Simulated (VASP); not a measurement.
Level of theory: HSE06 screened hybrid, VASP's PBE PAW potentials (set 64) (plane waves; VASP).

The input files of a VASP run:

File KPOINTS:
```
Automatic mesh
0
Gamma
1 1 1
0 0 0
```

INCAR:
```
AEXX=0.25
ALGO=Normal
EDIFF=1E-5
ENCUT=400
GGA=PE
HFSCREEN=0.2
ISIF=0
ISMEAR=0
ISPIN=2
ISYM=0
LASPH=.TRUE.
LCHARG=.FALSE.
LHFCALC=.TRUE.
LORBIT=10
LREAL=Auto
LWAVE=.FALSE.
MAGMOM=63*0.0317
NELECT=254.0
NELM=50
NELMIN=4
NUPDOWN=2
PREC=Normal
PRECFOCK=Fast
SIGMA=0.05
SYSTEM=C63
```

File POSCAR:
```
C63
1
    7.1465551589     0.0000000000     0.0000000000
    0.0000000000     7.1465551589     0.0000000000
    0.0000000000     0.0000000000     7.1465551589
C
63
Direct
  0.5000112222   0.9994925006   0.9994374243
  0.6242125446   0.1232599114   0.1228308181
  0.7494205394   0.2501068176   0.9985877510
  0.8756525568   0.3750853703   0.1238197944
  0.7498470986   0.9990854278   0.2495688305
  0.8766267042   0.1232763681   0.3752450752
  0.0000066562   0.9994494185   0.9994392592
  0.1253313705   0.1250598377   0.1247839163
  0.2505940284   0.2501279482   0.0003603932
  0.3761928549   0.3753992712   0.1260974292
  0.5000177572   0.4994167276   0.9994303092
  0.6237862225   0.6235103618   0.1261185217
  0.7494018673   0.7487606206   0.0003558711
  0.8746447841   0.8738819028   0.1248096287
  0.2500746131   0.9998750191   0.2495110482
  0.3753366060   0.1246478739   0.3748045486
  0.5024664744   0.2492979624   0.2505619296
  0.6343972647   0.3609687381   0.3651297356
  0.7468348690   0.4969145917   0.2525808090
  0.8733151100   0.6234981964   0.3756379235
  0.4999996773   0.9994528122   0.4994174775
  0.6246572692   0.1245996600   0.6241059546
  0.7488649176   0.2492712609   0.4969420586
  0.8733789555   0.3753626085   0.6232814451
  0.7499128828   0.9998228901   0.7492947754
  0.8746882214   0.1250174323   0.8740991871
  0.9999874567   0.4994319853   0.9994191608
  0.1242719211   0.6238081118   0.1237042794
  0.2505648478   0.7487678966   0.9984347024
  0.3757669014   0.8757144910   0.1227178081
  0.0009322478   0.2501666979   0.2500609840
  0.1266819682   0.3754109465   0.3756540941
  0.2530613039   0.5020496994   0.2524553861
  0.3654649928   0.6380940963   0.3648432028
  0.4974441600   0.7496791378   0.2504692096
  0.6246244379   0.8742831313   0.3748202972
  0.9999879118   0.9994950028   0.4993858501
  0.1233789809   0.1232369985   0.6236344697
  0.2511004751   0.2492853879   0.5019249872
  0.3656641193   0.3609111245   0.6338375480
  0.6345099813   0.6379518438   0.6339199090
  0.7488927297   0.7496201570   0.5019537128
  0.8766715001   0.8756583457   0.6236264477
  0.2501266992   0.9990290236   0.7492768102
  0.3758016866   0.1232266183   0.8760640597
  0.4975139764   0.2492436267   0.7483258882
  0.6238501066   0.3753558354   0.8727722769
  0.7469264249   0.5019559970   0.7463285390
  0.8756898914   0.6238332200   0.8751010946
  0.9990597558   0.7488125640   0.2500083276
  0.1233378487   0.8757020977   0.3751953415
  0.9999905915   0.4994497249   0.4994045844
  0.1267357737   0.6234718572   0.6231813733
  0.2510929682   0.7496295046   0.4968152315
  0.3754059672   0.8742717503   0.6240500696
  0.9991424829   0.2501345498   0.7488602025
  0.1243942695   0.3750799426   0.8750941378
  0.2531644409   0.4968878353   0.7462593989
  0.3762737497   0.6234772689   0.8727230865
  0.5025778536   0.7496255997   0.7483226105
  0.6242476959   0.8756327655   0.8760583857
  0.0009333498   0.7487702409   0.7487920983
  0.1253694638   0.8738563940   0.8740525195
```

POTCAR, in this order: C (PBE.64 set). Program: vasp_gam. Read from the step before: WAVECAR.

Output

### OSZICAR
```
       N       E                     dE             d eps       ncg     rms          rms(c)
DAV:   1    -0.631573839690E+03   -0.63157E+03   -0.83939E+00   648   0.793E+00    0.399E+00
DAV:   2    -0.631604880631E+03   -0.31041E-01   -0.17183E-01   729   0.102E+00    0.243E+00
DAV:   3    -0.631588391029E+03    0.16490E-01   -0.19381E-02   738   0.348E-01    0.132E+00
DAV:   4    -0.631583709349E+03    0.46817E-02   -0.53109E-03   738   0.187E-01    0.698E-01
DAV:   5    -0.631582423063E+03    0.12863E-02   -0.11544E-03   720   0.906E-02    0.375E-01
DAV:   6    -0.631582050920E+03    0.37214E-03   -0.29888E-04   729   0.474E-02    0.202E-01
DAV:   7    -0.631581945346E+03    0.10557E-03   -0.88233E-05   702   0.265E-02    0.109E-01
DAV:   8    -0.631581915461E+03    0.29885E-04   -0.28463E-05   513   0.160E-02    0.617E-02
DAV:   9    -0.631581907969E+03    0.74919E-05   -0.17304E-05   486   0.130E-02
   1 F= -.63158191E+03 E0= -.63158191E+03  d E =-.536433E-11  mag=     2.0000
```

OUTCAR:
```
------------------------ aborting loop because EDIFF is reached ----------------------------------------
  volume of cell :      365.00
      direct lattice vectors                 reciprocal lattice vectors
     7.146555159  0.000000000  0.000000000     0.139927556  0.000000000  0.000000000
     0.000000000  7.146555159  0.000000000     0.000000000  0.139927556  0.000000000
     0.000000000  0.000000000  7.146555159     0.000000000  0.000000000  0.139927556
 POSITION                                       TOTAL-FORCE (eV/Angst)
 -----------------------------------------------------------------------------------
      3.57336      7.14293      7.14253        -0.005306     -0.011866     -0.015548
      4.46097      0.88088      0.87782        -0.026298      0.013506      0.021480
      5.35578      1.78740      7.13646         0.016762     -0.009474     -0.005979
      6.25790      2.68057      0.88488        -0.027357      0.008115      0.026975
      5.35882      7.14002      1.78356         0.016850      0.008083     -0.003848
      6.26486      0.88100      2.68171        -0.021146      0.012270      0.019569
      0.00005      7.14262      7.14255         0.001165     -0.004226     -0.004202
      0.89569      0.89375      0.89178         0.016044      0.004693      0.019611
      1.79088      1.78755      0.00258        -0.003322     -0.011587     -0.012872
      2.68848      2.68281      0.90116         0.010813      0.003880      0.024546
      3.57340      3.56911      7.14248         0.000333      0.002206     -0.002650
      4.45792      4.45595      0.90131        -0.017064     -0.002959      0.026390
      5.35564      5.35106      0.00254         0.018872      0.011068     -0.006792
      6.25070      6.24525      0.89196        -0.019775      0.004407      0.010667
      1.78717      7.14566      1.78314         0.002981     -0.019220     -0.006136
      2.68236      0.89080      2.67856         0.016150      0.021318      0.012339
      3.59090      1.78162      1.79065        -0.017821     -0.086888     -0.089632
      4.53376      2.57968      2.60942        -0.072844     -0.050089      0.058015
      5.33730      3.55123      1.80508         0.101472      0.047345     -0.093490
      6.24119      4.45586      2.68452        -0.030413      0.004150      0.011904
      3.57328      7.14264      3.56911        -0.001718     -0.001543      0.004252
      4.46415      0.89046      4.46021        -0.017845      0.033166     -0.020629
      5.35180      1.78143      3.55142         0.113541     -0.097440      0.023419
      6.24165      2.68255      4.45432        -0.038505      0.007986     -0.027245
      5.35929      7.14529      5.35488         0.009264     -0.012678      0.011167
      6.25101      0.89344      6.24680        -0.018194      0.006677     -0.007696
      7.14647      3.56922      7.14240        -0.006127      0.001330     -0.005319
      0.88812      4.45808      0.88406         0.031715     -0.002091      0.026908
      1.79068      5.35111      7.13537        -0.001397      0.010291      0.018351
      2.68544      6.25834      0.87701         0.031640     -0.016629      0.026343
      0.00666      1.78783      1.78707        -0.013011     -0.016559     -0.014164
      0.90534      2.68290      2.68463         0.024720      0.006223      0.004106
      1.80852      3.58793      1.80419        -0.082247     -0.041421     -0.077691
      2.61182      4.56017      2.60737         0.085546      0.043085      0.075407
      3.55501      5.35762      1.78999         0.003320      0.093137     -0.094435
      4.46391      6.24811      2.67867        -0.017835     -0.023341      0.006639
      7.14647      7.14295      3.56889        -0.004666     -0.009875      0.007837
      0.88173      0.88072      4.45684         0.018002      0.013674     -0.024925
      1.79450      1.78153      3.58703        -0.087940     -0.087585     -0.007688
      2.61324      2.57927      4.52975         0.069021     -0.052280     -0.071063
      4.53456      4.55916      4.53034        -0.072713      0.050406     -0.081156
      5.35200      5.35720      3.58724         0.104767      0.092356     -0.031911
      6.26518      6.25794      4.45678        -0.024039     -0.010434     -0.023412
      1.78754      7.13962      5.35475        -0.001131      0.018516      0.012946
      2.68569      0.88065      6.26084         0.030042      0.016323     -0.018580
      3.55551      1.78123      5.34795         0.003436     -0.094561      0.104460
      4.45838      2.68250      6.23732        -0.020173      0.004017     -0.027571
      5.33795      3.58726      5.33368         0.099331     -0.054531      0.100967
      6.25817      4.45826      6.25396        -0.032433     -0.006579     -0.030122
      7.13984      5.35143      1.78670         0.008394      0.000033     -0.009280
      0.88144      6.25825      2.68135         0.019452     -0.013221      0.026364
      7.14649      3.56935      3.56902         0.011043     -0.006165      0.007557
      0.90572      4.45568      4.45360         0.016413      0.007458     -0.017039
      1.79445      5.35727      3.55052        -0.091112      0.098542      0.019326
      2.68286      6.24803      4.45981         0.005296     -0.027301     -0.017676
      7.14043      1.78760      5.35177         0.002357     -0.019130      0.011433
      0.88899      2.68053      6.25391         0.020580      0.011094     -0.024048
      1.80925      3.55104      5.33318        -0.087664      0.042745      0.100098
      2.68906      4.45571      6.23696        -0.000236      0.001585     -0.025194
      3.59170      5.35724      5.34793        -0.040516      0.086590      0.096079
      4.46122      6.25776      6.26080        -0.015647     -0.005363     -0.018586
      0.00667      5.35113      5.35128        -0.002469      0.008495      0.018860
      0.89596      6.24506      6.24646         0.009646      0.000266     -0.017439
 -----------------------------------------------------------------------------------
    total drift:                               -0.005165      0.010543     -0.012872
  FREE ENERGIE OF THE ION-ELECTRON SYSTEM (eV)
  ---------------------------------------------------
  free  energy   TOTEN  =      -631.5819079692 eV

  energy  without entropy=     -631.5819079692  energy(sigma->0) =     -631.58190797

  exchange ACFDT corr.  =         0.00000000  see jH, gK, PRB 81, 115126

 total charge

# of ion       s       p       d       tot
------------------------------------------
    1        0.840   1.790   0.000   2.630
    2        0.837   1.760   0.000   2.597
    3        0.832   1.754   0.000   2.586
    4        0.835   1.750   0.000   2.585
    5        0.832   1.756   0.000   2.589
    6        0.837   1.760   0.000   2.597
    7        0.831   1.754   0.000   2.585
    8        0.834   1.759   0.000   2.594
    9        0.832   1.754   0.000   2.586
   10        0.831   1.753   0.000   2.584
   11        0.832   1.763   0.000   2.595
   12        0.831   1.753   0.000   2.584
   13        0.832   1.754   0.000   2.585
   14        0.834   1.759   0.000   2.593
   15        0.832   1.756   0.000   2.589
   16        0.832   1.756   0.000   2.588
   17        0.834   1.767   0.000   2.601
   18        0.839   1.788   0.000   2.628
   19        0.832   1.752   0.000   2.584
   20        0.831   1.753   0.000   2.584
   21        0.833   1.765   0.000   2.597
   22        0.832   1.756   0.000   2.588
   23        0.834   1.767   0.000   2.601
   24        0.831   1.753   0.000   2.584
   25        0.832   1.756   0.000   2.589
...
```
(Selected blocks of OUTCAR.)

### OUTCAR
```
 val. band max:       12.0889151388   @ k =   0.0000   0.0000   0.0000

 cond. band min:      12.9711866118   @ k =   0.0000   0.0000   0.0000


 Fermi energy:        11.0711049779

 spin component 1

 k-point     1 :       0.0000    0.0000    0.0000
  band No.  band energies     occupation
      1     -14.7539      1.00000
      2     -12.4140      1.00000
      3     -12.3827      1.00000
      4     -12.3161      1.00000
      5     -12.3094      1.00000
      6     -12.3090      1.00000
      7     -11.9060      1.00000
      8     -10.1040      1.00000
      9     -10.0824      1.00000
     10     -10.0188      1.00000
     11     -10.0167      1.00000
     12     -10.0079      1.00000
     13      -9.9922      1.00000
     14      -9.9698      1.00000
     15      -9.9695      1.00000
     16      -9.7738      1.00000
     17      -9.7699      1.00000
     18      -9.7697      1.00000
     19      -9.2928      1.00000
     20      -8.5306      1.00000
     21      -8.5306      1.00000
     22      -8.4995      1.00000
     23      -7.5029      1.00000
     24      -5.8264      1.00000
     25      -5.7931      1.00000
     26      -5.7926      1.00000
     27      -5.7867      1.00000
     28      -5.3400      1.00000
     29      -5.3215      1.00000
     30      -5.3024      1.00000
     31      -5.3022      1.00000
     32      -5.2960      1.00000
     33      -5.2901      1.00000
     34      -4.6384      1.00000
     35      -4.5964      1.00000
     36      -4.5891      1.00000
     37      -4.5648      1.00000
     38      -4.5643      1.00000
     39      -4.4792      1.00000
     40      -4.4686      1.00000
     41      -4.4682      1.00000
     42      -4.2156      1.00000
     43      -4.2085      1.00000
     44      -4.2037      1.00000
     45      -2.0825      1.00000
     46      -0.9939      1.00000
     47      -0.9935      1.00000
     48      -0.9863      1.00000
     49      -0.9539      1.00000
...
```

The cell is charged, with a uniform compensating background. The supercell is sampled at Γ alone, which is coarse: total energies, pressure and levels can be off, energies of defects by several tenths of an eV.

The cell is a supercell with a defect, built from C (diamond): vac_C, charge -2. The cell's shape comes from a PBE relaxation.
